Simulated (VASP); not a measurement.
A convergence study with VASP on N₂ (space group no. 205 when undisturbed): a few settings are varied, all else stays as given below, so the limit is that of these other settings. One atom is moved off its site, so that forces are finite.

```yaml
crystal:
  lattice:
    - [5.67825, 0.00000, 0.00000]
    - [0.00000, 5.67825, 0.00000]
    - [0.00000, 0.00000, 5.67825]
  atoms:
    - { symbol: N, position: [0.94400, 0.55600, 0.44400] }
    - { symbol: N, position: [0.44400, 0.94400, 0.55600] }
    - { symbol: N, position: [0.94908, 0.94908, 0.94908] }
    - { symbol: N, position: [0.05600, 0.05600, 0.05600] }
    - { symbol: N, position: [0.55600, 0.44400, 0.94400] }
    - { symbol: N, position: [0.55600, 0.05600, 0.44400] }
    - { symbol: N, position: [0.44400, 0.55600, 0.05600] }
    - { symbol: N, position: [0.05600, 0.44400, 0.55600] }
```

Computed with PBE GGA, VASP's PBE PAW potentials (set 64) (plane waves; VASP). The last row used: 400 eV cut-off, 5×5×5 Γ-centred mesh, Fermi-Dirac smearing of 0.020 eV, potentials N.

Gaps are read on the run's mesh, which can miss a band edge.

| setting | pressure (GPa) | largest force (eV/Å) | gap on the mesh (eV) | irreducible k-points |
|---|---|---|---|---|
| EDIFF = 1E-01 | 3.08 | 12.571 | 7.389 | 23 |
| EDIFF = 1E-02 | 2.46 | 12.651 | 7.372 | 23 |
| EDIFF = 1E-03 | (withheld) | (withheld) | (withheld) | 23 |
| EDIFF = 1E-04 | 2.58 | 12.641 | 7.374 | 23 |
| EDIFF = 1E-05 | 2.57 | 12.648 | 7.374 | 23 |
| EDIFF = 1E-06 | 2.56 | (withheld) | 7.374 | 23 |
| EDIFF = 1E-07 | 2.56 | 12.648 | 7.374 | 23 |
| EDIFF = 1E-08 | 2.56 | 12.648 | 7.374 | 23 |
| EDIFF = 1E-10 | 2.56 | 12.648 | 7.374 | 23 |

### Question
Fill in the missing entries.

### Answer

- EDIFF = 1E-06, largest force (eV/Å): 12.649
- EDIFF = 1E-03, pressure (GPa): 2.62
- EDIFF = 1E-03, largest force (eV/Å): 12.643
- EDIFF = 1E-03, gap on the mesh (eV): 7.377

Left out are rungs that failed or repeat a setting and relaxations that didn't move; long series are thinned to 24 rows.

The structure is a typed N2 crystal (space group no. 205). The cell was not relaxed at this level, it is distorted from the ideal structure.
